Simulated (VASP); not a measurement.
**Adsorption sites of CO on Ir(111)**

Where does CO sit on Ir(111), and how strongly does it bind?

Main program and level: VASP 6.6.1; PBEsol; plane waves and PAW (Ir), in the first sound run; inputs show where later runs differ.

Most raw output is cut from this account.

### 1. Set-up

The structure is cubic, space group Fm-3m (No. 225). The conventional cell has a = 3.840 Å, b = 3.840 Å, c = 3.840 Å, α = 90.00°, β = 90.00°, γ = 90.00°. Nearest to Ir lie 12 Ir at 2.72 Å.

As a file:

```cif
data_structure
_symmetry_space_group_name_H-M 'P 1'
_symmetry_Int_Tables_number 1
_cell_length_a 2.7153
_cell_length_b 2.7153
_cell_length_c 2.7153
_cell_angle_alpha 60.000
_cell_angle_beta 60.000
_cell_angle_gamma 60.000
_cell_volume 14.16
loop_
_atom_site_label
_atom_site_type_symbol
_atom_site_fract_x
_atom_site_fract_y
_atom_site_fract_z
_atom_site_occupancy
Ir1 Ir 0.00000 0.00000 0.00000 1
```

### 2. The bulk reference, job relaxation, k-mesh 17×17×17

The bulk crystal is relaxed first, so that the slabs are cut at this functional's lattice.

Contents of INCAR:

```
SYSTEM = Ir
PREC = Accurate
ENCUT = 570
EDIFF = 1E-06
NELM = 120
ISMEAR = 1
SIGMA = 0.15
LREAL = .FALSE.
ALGO = Normal
GGA = PS
NBANDS = 10
LASPH = .TRUE.
LORBIT = 11
LWAVE = .FALSE.
LCHARG = .FALSE.
KPAR = 4
IBRION = 2
NSW = 30
ISIF = 3
EDIFFG = -0.01
POTIM = 0.4
```

Contents of POSCAR:

```
Ir
1.0
    0.0000000000      1.9200000000      1.9200000000
    1.9200000000      0.0000000000      1.9200000000
    1.9200000000      1.9200000000      0.0000000000
Ir
1
Direct
    0.0000000000      0.0000000000      0.0000000000
```

Contents of KPOINTS:

```
Automatic mesh
0
Gamma
17 17 17
0 0 0
```

The projector-augmented-wave data sets are Ir (PBE family, release 64).

Command:

```bash
> mpirun -np 4 vasp_std
```

Wall time 25 s (4 MPI ranks of AMD EPYC 7R43, shared host); peak memory 0.52 GiB; 95 s of CPU time.

This run has no spin polarisation. Its electron count is odd, so without a moment it is a metal by construction. The PAW data sets were made with PBE, which is usual practice but a small mismatch for other functionals. The run keeps the 48 symmetry operations of its start, so it cannot find a distortion of lower symmetry.

Step by step:

| step | energy less that of the first step (eV) | largest force (eV/Å) | pressure (GPa) | volume (Å³) |
| --- | --- | --- | --- | --- |
| 1 | 0.0000 | 0.0000 | -1.99 | 14.16 |
| 2 | 0.0036 | 0.0000 | 6.19 | 13.87 |
| 3 | -0.0005 | 0.0000 | 0.00 | 14.08 |

| conventional cell, symmetrised | before | after | change |
| --- | --- | --- | --- |
| a (Å) | 3.840 | 3.833 | -0.2 % |
| b (Å) | 3.840 | 3.833 | -0.2 % |
| c (Å) | 3.840 | 3.833 | -0.2 % |
| volume (Å³/atom) | 14.16 | 14.08 | -0.5 % |

Final coordinates:

```
Ir
1.0
     0.00000    1.91670    1.91670
     1.91670    0.00000    1.91670
     1.91670    1.91670    0.00000
Ir
1
Direct
  0.00000 0.00000 0.00000
```

Numbers from this step:

```
electronic cycles   : 25
electrons           : 9
free energy (TOTEN) : -9.821 eV
Fermi energy        : 10.21 eV
metallic            : yes
```

The run ended after 3 ionic steps, 0.000 eV below its first step, once forces and stress met EDIFFG = -0.01.

Energy at zero smearing: -9.82087 eV.

### 3. The bulk reference, job self-consistent run, k-mesh 21×21×21

Contents of INCAR:

```
SYSTEM = Ir
PREC = Normal
ENCUT = 440
EDIFF = 1E-06
NELM = 120
ISMEAR = 1
SIGMA = 0.15
LREAL = .FALSE.
ALGO = Fast
GGA = PS
NBANDS = 10
LASPH = .TRUE.
LORBIT = 11
LWAVE = .FALSE.
LCHARG = .FALSE.
KPAR = 4
```

Contents of POSCAR:

```
Ir
1.0
    0.0000000000      1.9167005183      1.9167005183
    1.9167005183      0.0000000000      1.9167005183
    1.9167005183      1.9167005183      0.0000000000
Ir
1
Direct
    0.0000000000      0.0000000000      0.0000000000
```

Contents of KPOINTS:

```
Automatic mesh
0
Gamma
21 21 21
0 0 0
```

Command:

```bash
> mpirun -np 4 vasp_std
```

Run time: 8.2 s. Hardware: 4 MPI ranks; peak memory 0.42 GiB; 30 s of CPU time.

Numbers from this step:

| Property | Result |
| --- | --- |
| electronic cycles | 16 |
| free energy (TOTEN) | -9.819 eV |
| energy at zero smearing | -9.819 eV |
| Fermi energy | 10.35 eV |

Energy at zero smearing: -9.81935 eV.

The run ends at a pressure of -0.13 GPa.

### 4. Relaxing the slab

System of this step: Ir(111). The cell holds 12 atoms: 12 Ir. Cell: a = 5.421 Å, b = 5.421 Å, c = 19.426 Å, α = 90.0°, β = 90.0°, γ = 60.0°. It derives from Ir. 3 layers of fcc Ir, cut at this functional's lattice. Vacuum lies along c.

The free atoms relax, while those held by selective dynamics keep their cut positions.

Contents of INCAR:

```
SYSTEM = Ir
PREC = Normal
ENCUT = 440
EDIFF = 1E-05
NELM = 120
ISMEAR = 1
SIGMA = 0.15
LREAL = .FALSE.
ALGO = Fast
GGA = PS
NBANDS = 66
LASPH = .TRUE.
LORBIT = 11
LWAVE = .FALSE.
LCHARG = .FALSE.
KPAR = 4
IBRION = 2
NSW = 40
ISIF = 2
EDIFFG = -0.03
POTIM = 0.4
MAXMIX = 40
IDIPOL = 3
LDIPOL = .TRUE.
DIPOL = 0.5 0.5 0.5
```

Contents of POSCAR:

```
Ir
1.0
    5.4212477360      0.0000000000      0.0000000000
    2.7106238680      4.6949382596      0.0000000000
    0.0000000000      0.0000000000     19.4264302408
Ir
12
Selective dynamics
Direct
    0.1666666700      0.1666666700      0.3860719600  F F F
    0.6666666700      0.1666666700      0.3860719600  F F F
    0.1666666700      0.6666666700      0.3860719600  F F F
    0.6666666700      0.6666666700      0.3860719600  F F F
    0.8333333300      0.3333333300      0.5000000000  T T T
    0.3333333300      0.3333333300      0.5000000000  T T T
    0.8333333300      0.8333333300      0.5000000000  T T T
    0.3333333300      0.8333333300      0.5000000000  T T T
    0.0000000000      0.0000000000      0.6139280400  T T T
    0.5000000000      0.0000000000      0.6139280400  T T T
    0.0000000000      0.5000000000      0.6139280400  T T T
    0.5000000000      0.5000000000      0.6139280400  T T T
```

Contents of KPOINTS:

```
Automatic mesh
0
Gamma
6 6 1
0 0 0
```

Command:

```bash
> mpirun -np 4 vasp_std
```

Run time: 3.6 min. Hardware: 4 MPI ranks; peak memory 1.4 GiB.

The run keeps the 6 symmetry operations of its start, so it cannot find a distortion of lower symmetry.

The steps of the relaxation:

| step | energy less that of the first step (eV) | largest force (eV/Å) |
| --- | --- | --- |
| 1 | 0.0000 | 0.7332 |
| 2 | -0.0677 | 0.4555 |
| 3 | -0.1052 | 0.6361 |
| 4 | -0.1554 | 0.4024 |
| 5 | -0.1864 | 0.0118 |

The atoms that moved most (Å):

| atom | dx | dy | dz | length |
| --- | --- | --- | --- | --- |
| Ir9 | 0.000 | 0.000 | -0.120 | 0.120 |
| Ir10 | 0.000 | 0.000 | -0.120 | 0.120 |
| Ir11 | 0.000 | 0.000 | -0.120 | 0.120 |
| Ir12 | 0.000 | 0.000 | -0.120 | 0.120 |
| Ir5 | 0.000 | 0.000 | -0.060 | 0.060 |
| Ir6 | 0.000 | 0.000 | -0.060 | 0.060 |
| Ir7 | 0.000 | 0.000 | -0.060 | 0.060 |
| Ir8 | 0.000 | 0.000 | -0.060 | 0.060 |

The relaxed structure:

```
Ir
1.0
     5.42125    0.00000    0.00000
     2.71062    4.69494    0.00000
     0.00000    0.00000   19.42643
Ir
12
Cartesian
  1.3553 0.7825 7.5000
  4.0659 0.7825 7.5000
  2.7106 3.1300 7.5000
  5.4212 3.1300 7.5000
  5.4212 1.5650 9.6534
  2.7106 1.5650 9.6534
  6.7766 3.9124 9.6534
  4.0659 3.9124 9.6534
  0.0000 0.0000 11.8066
  2.7106 0.0000 11.8066
  1.3553 2.3475 11.8066
  4.0659 2.3475 11.8066
```

This step gave:

* electronic cycles: 66
* electrons: 108
* free energy (TOTEN): -109.2326 eV
* energy at zero smearing: -109.2321 eV
* Fermi energy: -0.0838 eV
* dipole moment: 0, 0, -3.15e-4 e·Å

The run ended after 5 ionic steps, 0.186 eV below its first step, once the forces on the free atoms met EDIFFG = -0.03.

### 5. Vacuum level and density of states

A static run writes the electrostatic potential without exchange and correlation (LVHAR), which is flat in the vacuum and gives the level to count from. The dipole correction cancels the field that unlike faces would set up across the vacuum.

Contents of INCAR:

```
SYSTEM = Ir
PREC = Normal
ENCUT = 440
EDIFF = 1E-06
NELM = 120
ISMEAR = 1
SIGMA = 0.15
LREAL = .FALSE.
ALGO = Fast
GGA = PS
NBANDS = 66
LASPH = .TRUE.
LORBIT = 11
LWAVE = .FALSE.
LCHARG = .FALSE.
KPAR = 4
IDIPOL = 3
LDIPOL = .TRUE.
DIPOL = 0.5 0.5 0.497
LVHAR = .TRUE.
LVACPOTAV = .TRUE.
NEDOS = 1500
```

Contents of POSCAR:

```
Ir
1.0
    5.4212477360      0.0000000000      0.0000000000
    2.7106238680      4.6949382596      0.0000000000
    0.0000000000      0.0000000000     19.4264302408
Ir
12
Selective dynamics
Direct
    0.1666666700      0.1666666700      0.3860719600  F F F
    0.6666666700      0.1666666700      0.3860719600  F F F
    0.1666666700      0.6666666700      0.3860719600  F F F
    0.6666666700      0.6666666700      0.3860719600  F F F
    0.8333333300      0.3333333300      0.4969210341  T T T
    0.3333333300      0.3333333300      0.4969210341  T T T
    0.8333333300      0.8333333300      0.4969210341  T T T
    0.3333333300      0.8333333300      0.4969210341  T T T
    0.0000000000      0.0000000000      0.6077600184  T T T
    0.5000000000      0.0000000000      0.6077600184  T T T
    0.0000000000      0.5000000000      0.6077600184  T T T
    0.5000000000      0.5000000000      0.6077600184  T T T
```

KPOINTS is that of step 4.

Command:

```bash
> mpirun -np 4 vasp_std
```

The job ended after 87 s (4 MPI ranks; peak memory 1.3 GiB).

Numbers from this step:

```yaml
electronic_cycles: 28
fermi_energy: -0.0844 eV
dipole_moment: 0, 0, 1.40e-5 e·Å
vacuum_levels: 5.374, 5.374 eV
work_functions_of_the_upper_and_lower_face: 5.458, 5.458 eV
```

Zero at the Fermi level. The planar average of the electrostatic potential by height:

| height (Å) | planar average of the electrostatic potential (eV) |
| --- | --- |
| 0 | 5.46 |
| 1 | 5.46 |
| 2 | 5.46 |
| 3 | 5.46 |
| 4 | 5.45 |
| 5 | 5.37 |
| 6 | 4.10 |
| 7 | -10.9 |
| 8 | -11.4 |
| 9 | -8.38 |
| 10 | -15.2 |
| 11 | -4.81 |
| 12 | -16.7 |
| 13 | 2.26 |
| 14 | 5.26 |
| 15 | 5.45 |
| 16 | 5.46 |
| 17 | 5.46 |
| 18 | 5.46 |
| 19 | 5.46 |

Density of states in the PAW spheres, an atom over height of the layer and energy from the Fermi level.

Values in states/eV, 22 rows by 3 columns, each cell a mean:
```
1.67 1.56 1.67
1.34 0.98 1.34
1.00 0.84 1.00
0.70 0.88 0.70
1.28 0.87 1.28
1.77 0.90 1.77
1.03 0.51 1.03
0.96 0.44 0.96
1.45 0.89 1.45
2.04 1.36 2.04
1.63 1.39 1.63
1.16 1.48 1.16
0.85 0.85 0.85
1.05 1.10 1.05
0.64 1.10 0.64
0.73 0.79 0.73
0.52 0.80 0.52
0.78 1.32 0.78
0.93 1.87 0.93
0.67 1.35 0.68
0.39 0.86 0.39
0.31 0.79 0.31
```
Columns: height of the layer (Å) from 7.5 to 11.8; rows upwards: energy from the Fermi level (eV) from -7.9 to 0.5.

The map of layer states is cut here 0.5 eV above the Fermi level, so it leaves out the states above that.

The vacuum level lies 5.46 eV above the Fermi level at the upper face; both faces agree, as the slab has next to no dipole.

The program found no field-free point at its default tolerance, but its printed level agrees with the flat part of the planar average.

On this mesh the fine structure of the density of states is sampling noise, and high empty states may be cut by the number of bands.

### 6. The free molecule

This step: PBEsol; plane waves and PAW (C, O) (VASP 6.6.1).

System of this step: CO. The cell holds 2 atoms: 1 C and 1 O. Its edges and angles: a = 11.000 Å, b = 11.500 Å, c = 14.000 Å, α = 90.0°, β = 90.0°, γ = 90.0°. Vacuum lies along a, b and c.

The adsorption energy needs the molecule on its own, relaxed in a large box with the same cutoff and functional.

Contents of INCAR:

```
SYSTEM = CO
PREC = Normal
ENCUT = 440
EDIFF = 1E-05
NELM = 120
ISMEAR = 0
SIGMA = 0.01
LREAL = .FALSE.
ALGO = Normal
GGA = PS
NBANDS = 12
LORBIT = 11
LWAVE = .FALSE.
LCHARG = .FALSE.
NCORE = 4
IBRION = 2
NSW = 30
ISIF = 2
EDIFFG = -0.03
POTIM = 0.4
MAXMIX = 40
ISYM = 0
```

Contents of POSCAR:

```
CO
1.0
   11.0000000000      0.0000000000      0.0000000000
    0.0000000000     11.5000000000      0.0000000000
    0.0000000000      0.0000000000     14.0000000000
C O
1 1
Direct
    0.5000000000      0.5000000000      0.4589285700
    0.5000000000      0.5000000000      0.5410714300
```

Contents of KPOINTS:

```
Automatic mesh
0
Gamma
1 1 1
0 0 0
```

PAW data sets: C and O (PBE family, release 64).

Command:

```bash
> mpirun -np 4 vasp_gam
```

Wall time 16 s (4 MPI ranks); peak memory 0.81 GiB.

Relaxation path:

| step | energy less that of the first step (eV) | largest force (eV/Å) |
| --- | --- | --- |
| 1 | 0.0000 | 0.9033 |
| 2 | 0.2513 | 8.8950 |
| 3 | -0.0037 | 0.0120 |

Numbers from this step:

```
electronic cycles                                     : 36
electrons                                             : 10
free energy (TOTEN)                                   : -15.15 eV
gap between the highest filled and lowest empty level : 6.840 eV
```

The run ended after 3 ionic steps, 0.004 eV below its first step, once the forces on the free atoms met EDIFFG = -0.03.

Energy at zero smearing: -15.14871 eV.

### 7. Relaxing the adsorbate, site ontop

This step: PBEsol, no spin polarisation; plane waves and PAW (Ir, C, O) (VASP 6.6.1).

System of this step: Ir12CO (Ir(111)). The cell holds 14 atoms: 12 Ir, 1 C and 1 O. Cell: a = 5.421 Å, b = 5.421 Å, c = 19.426 Å, α = 90.0°, β = 90.0°, γ = 60.0°. It derives from Ir. CO over the ontop site of Ir(111). Vacuum lies along c.

The adsorbate starts over a high-symmetry site, and it relaxes with the upper layers within that symmetry.

Contents of INCAR:

```
SYSTEM = Ir12CO
PREC = Normal
ENCUT = 440
EDIFF = 1E-05
NELM = 120
ISMEAR = 1
SIGMA = 0.15
LREAL = Auto
ALGO = Fast
GGA = PS
NBANDS = 73
LASPH = .TRUE.
LORBIT = 11
LWAVE = .FALSE.
LCHARG = .FALSE.
KPAR = 4
IBRION = 2
NSW = 50
ISIF = 2
EDIFFG = -0.03
POTIM = 0.4
MAXMIX = 40
IDIPOL = 3
LDIPOL = .TRUE.
DIPOL = 0.5 0.5 0.531
```

Contents of POSCAR:

```
Ir12CO
1.0
    5.4212477360      0.0000000000      0.0000000000
    2.7106238680      4.6949382596      0.0000000000
    0.0000000000      0.0000000000     19.4264302408
Ir C O
12 1 1
Selective dynamics
Direct
    0.1666666700      0.1666666700      0.3860719600  F F F
    0.6666666700      0.1666666700      0.3860719600  F F F
    0.1666666700      0.6666666700      0.3860719600  F F F
    0.6666666700      0.6666666700      0.3860719600  F F F
    0.8333333300      0.3333333300      0.4969210300  T T T
    0.3333333300      0.3333333300      0.4969210300  T T T
    0.8333333300      0.8333333300      0.4969210300  T T T
    0.3333333300      0.8333333300      0.4969210300  T T T
    0.0000000000      0.0000000000      0.6077600200  T T T
    0.5000000000      0.0000000000      0.6077600200  T T T
    0.0000000000      0.5000000000      0.6077600200  T T T
    0.5000000000      0.5000000000      0.6077600200  T T T
    0.0000000000      0.0000000000      0.7055649100  T T T
    0.0000000000      0.0000000000      0.7647626200  T T T
```

Contents of KPOINTS:

```
Automatic mesh
0
Gamma
6 6 1
0 0 0
```

Potentials, in the order of the species: Ir, C and O (PBE family, release 64).

Command:

```bash
> mpirun -np 4 vasp_std
```

The job ended after 14 min (4 MPI ranks; peak memory 1.5 GiB).

The steps of the relaxation (22 of 29):

| step | energy less that of the first step (eV) | largest force (eV/Å) |
| --- | --- | --- |
| 1 | 0.0000 | 2.1635 |
| 2 | 0.3368 | 9.4297 |
| 4 | -0.0457 | 2.0178 |
| 5 | -0.0837 | 0.7274 |
| 6 | -0.0944 | 1.5095 |
| 8 | -0.0993 | 1.2144 |
| 9 | -0.1107 | 0.6342 |
| 10 | -0.1171 | 0.8446 |
| 12 | -0.1214 | 0.7423 |
| 13 | -0.1313 | 0.6495 |
| 14 | -0.1400 | 0.5888 |
| 16 | -0.1433 | 0.2630 |
| 17 | -0.1458 | 0.2073 |
| 18 | -0.1478 | 0.2111 |
| 20 | -0.1567 | 0.2014 |
| 21 | -0.1546 | 0.3899 |
| 22 | -0.1580 | 0.2483 |
| 24 | -0.1588 | 0.2533 |
| 25 | -0.1603 | 0.0488 |
| 26 | -0.1604 | 0.0437 |
| 28 | -0.1604 | 0.0448 |
| 29 | -0.1605 | 0.0274 |

The atoms that moved most (Å):

| atom | dx | dy | dz | length |
| --- | --- | --- | --- | --- |
| Ir9 | 0.000 | 0.000 | 0.190 | 0.190 |
| O14 | 0.000 | 0.000 | 0.151 | 0.151 |
| C13 | 0.000 | 0.000 | 0.139 | 0.139 |
| Ir11 | 0.012 | -0.007 | -0.015 | 0.021 |
| Ir10 | 0.000 | 0.014 | -0.015 | 0.021 |
| Ir12 | -0.012 | -0.007 | -0.015 | 0.021 |
| Ir6 | 0.000 | 0.000 | -0.016 | 0.016 |
| Ir7 | 0.008 | 0.005 | 0.008 | 0.012 |

The relaxed structure:

```xyz
14
Lattice="5.4212 0.0000 0.0000 2.7106 4.6949 0.0000 0.0000 0.0000 19.4264" Properties=species:S:1:pos:R:3
Ir    1.3553    0.7825    7.5000
Ir    4.0659    0.7825    7.5000
Ir    2.7106    3.1300    7.5000
Ir    5.4212    3.1300    7.5000
Ir    5.4212    1.5556    9.6613
Ir    2.7106    1.5650    9.6377
Ir    6.7847    3.9171    9.6613
Ir    4.0578    3.9171    9.6613
Ir    0.0000    0.0000   11.9966
Ir    2.7106    0.0141   11.7913
Ir    1.3675    2.3404   11.7913
Ir    4.0537    2.3404   11.7913
C     0.0000    0.0000   13.8460
O     0.0000    0.0000   15.0072
```

Numbers from this step:

```yaml
electronic_cycles: 225
electrons: 118
free_energy_toten: -126.6637 eV
energy_at_zero_smearing: -126.6665 eV
fermi_energy: 0.1752 eV
dipole_moment: 0, 0, 0.03301 e·Å
```

The run ended after 29 ionic steps, 0.161 eV below its first step, once the forces on the free atoms met EDIFFG = -0.03.

VASP counts the dipole in electrons times Å, so a positive number points the physical dipole along −c.

### 8. Potential and states with the adsorbate, site ontop

A static run like the clean slab's shows how the vacuum level shifts, by charge transfer, by any dipole of the adsorbate and by the slab's own rearrangement.

Contents of INCAR:

```
SYSTEM = Ir12CO
PREC = Normal
ENCUT = 440
EDIFF = 1E-06
NELM = 120
ISMEAR = 1
SIGMA = 0.15
LREAL = Auto
ALGO = Fast
GGA = PS
NBANDS = 73
LASPH = .TRUE.
LORBIT = 11
LWAVE = .FALSE.
LCHARG = .FALSE.
KPAR = 4
IDIPOL = 3
LDIPOL = .TRUE.
DIPOL = 0.5 0.5 0.533
LVHAR = .TRUE.
LVACPOTAV = .TRUE.
NEDOS = 1500
```

Contents of POSCAR:

```
Ir12CO
1.0
    5.4212477360      0.0000000000      0.0000000000
    2.7106238680      4.6949382596      0.0000000000
    0.0000000000      0.0000000000     19.4264302408
Ir C O
12 1 1
Selective dynamics
Direct
    0.1666666700      0.1666666700      0.3860719600  F F F
    0.6666666700      0.1666666700      0.3860719600  F F F
    0.1666666700      0.6666666700      0.3860719600  F F F
    0.6666666700      0.6666666700      0.3860719600  F F F
    0.8343339463      0.3313320974      0.4973256017  T T T
    0.3333333300      0.3333333300      0.4961108151  T T T
    0.8343339463      0.8343339463      0.4973256017  T T T
    0.3313320974      0.8343339463      0.4973256017  T T T
    0.0000000000      0.0000000000      0.6175396901  T T T
    0.4984973364      0.0030053273      0.6069736215  T T T
    0.0030053273      0.4984973364      0.6069736215  T T T
    0.4984973364      0.4984973364      0.6069736215  T T T
    0.0000000000      0.0000000000      0.7127394965  T T T
    0.0000000000      0.0000000000      0.7725133560  T T T
```

KPOINTS is that of step 7.

Command:

```bash
> mpirun -np 4 vasp_std
```

Elapsed: 1.7 min, on 4 MPI ranks; peak memory 1.3 GiB; 6.6 min of CPU time.

This step gave:

| Quantity | Value |
| --- | --- |
| electronic cycles | 26 |
| Fermi energy | 0.1745 eV |
| dipole moment | 0, 0, 0.03409 e·Å |
| vacuum levels | 5.943, 5.698 eV |
| work functions of the upper and lower face | 5.768, 5.524 eV |

Zero at the Fermi level. Table of planar average of the electrostatic potential by height:

| height (Å) | planar average of the electrostatic potential (eV) |
| --- | --- |
| 0 | 5.77 |
| 1 | 5.53 |
| 2 | 5.53 |
| 3 | 5.53 |
| 4 | 5.52 |
| 5 | 5.44 |
| 6 | 4.15 |
| 7 | -10.9 |
| 8 | -11.4 |
| 9 | -8.31 |
| 10 | -15.2 |
| 11 | -4.32 |
| 12 | -16.9 |
| 13 | 1.40 |
| 14 | 1.66 |
| 15 | 2.47 |
| 16 | 5.62 |
| 17 | 5.77 |
| 18 | 5.77 |
| 19 | 5.77 |

Density of states in the PAW spheres, an atom over height of the layer and energy from the Fermi level.

Ten even steps from '_' (0.01 states/eV) to '@' (2.27 states/eV), each cell a mean:
```
++**++++::____
**====**--____
======++::____
--------::____
++::--==::____
##----%%++____
++::--++==____
--::::----____
**----++**____
%%****%%%%__..
##******%%____
++****++##____
----==--==____
====++====__..
::====::::____
--------::____
::--==::::____
==****====--%%
--%%**--**++@@
::**++::--..--
..----..::..++
..----....____
```
Columns: height of the layer (Å) from 7.5 to 15 (not evenly spaced); rows upwards: energy from the Fermi level (eV) from -7.9 to 0.5.

Force by atom:

| atom | x (eV/Å) | y (eV/Å) | z (eV/Å) | size |
| --- | --- | --- | --- | --- |
| Ir1 | -0.166 | -0.096 | 0.038 | 0.196 |
| Ir2 | 0.166 | -0.096 | 0.038 | 0.196 |
| Ir3 | 0.000 | 0.192 | 0.038 | 0.196 |
| Ir4 | 0.000 | 0.000 | -0.100 | 0.100 |
| Ir5 | 0.000 | 0.012 | -0.013 | 0.018 |
| Ir6 | 0.000 | 0.000 | 0.014 | 0.014 |
| Ir7 | -0.010 | -0.006 | -0.013 | 0.018 |
| Ir8 | 0.010 | -0.006 | -0.013 | 0.018 |
| Ir9 | 0.000 | 0.000 | 0.004 | 0.004 |
| Ir10 | 0.000 | -0.031 | 0.007 | 0.032 |
| Ir11 | -0.027 | 0.015 | 0.007 | 0.032 |
| Ir12 | 0.027 | 0.015 | 0.007 | 0.032 |
| C13 | 0.000 | 0.000 | -0.028 | 0.028 |
| O14 | 0.000 | 0.000 | 0.013 | 0.013 |

The map of layer states is cut here 0.5 eV above the Fermi level, so it leaves out the states above that.

At the end the adsorbate's closest contact with the slab is C-Ir at 1.85 Å, nearly straight above the slab's atom, and its lowest atom lies 1.85 Å above the highest atom of the slab.

The vacuum level lies 5.77 eV above the Fermi level at the upper face; the two faces differ by 0.24 eV, the step that the slab's dipole of 0.034 e·Å makes.

VASP counts the dipole in electrons times Å, so a positive number points the physical dipole along −c.

The program found no field-free point at its default tolerance, but its printed level agrees with the flat part of the planar average.

On this mesh the fine structure of the density of states is sampling noise, and high empty states may be cut by the number of bands.

(Continued in part 2 of 3.)

[Lines on the potential files, build, host, timing and source positions are cut from VASP's logs without a mark.]

[Logs are printed without paths, hosts, clocks, repeated set-up lines and the standing remarks that a program may print on its own settings, such as how far it seeks lower states.]

[Hosts, paths, dates, database ids (printed as entryN), source tags and the programs' standing remarks are cut or masked in the printed files.]

[Runs that stopped without an error message from VASP are left out.]

[In band tables of VASP the shares of atoms and orbitals are scaled to a sum of 1 inside the atoms' spheres.]
